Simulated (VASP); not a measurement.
A periodic (110) film of CdTe (zinc blende) under biaxial in-plane strain, normal axis and ions relaxed with PBEsol. Gaps from mBJ in VASP (PAW), over mesh and path in the film cell's folded zone.

Unless said otherwise, spin-orbit coupling is left out, though it shifts the bands of the heavy elements here.

```tsv
strain (%)	gap (eV)
-1	1.778
+0	1.804
+1	1.736
```

Take the slope on the side of compression and predict the gap at -2 %.

The slope is 0.026 eV per cent, which gives 1.804 + (0.026)(-2) = 1.75 eV. The run gave 1.75 eV, within about 0.01 eV of the line.

The compound is CdTe in the zinc blende structure. In-plane strain is counted from a cubic cell of a = 6.48 Å, not from the relaxed PBEsol or mBJ lattice.
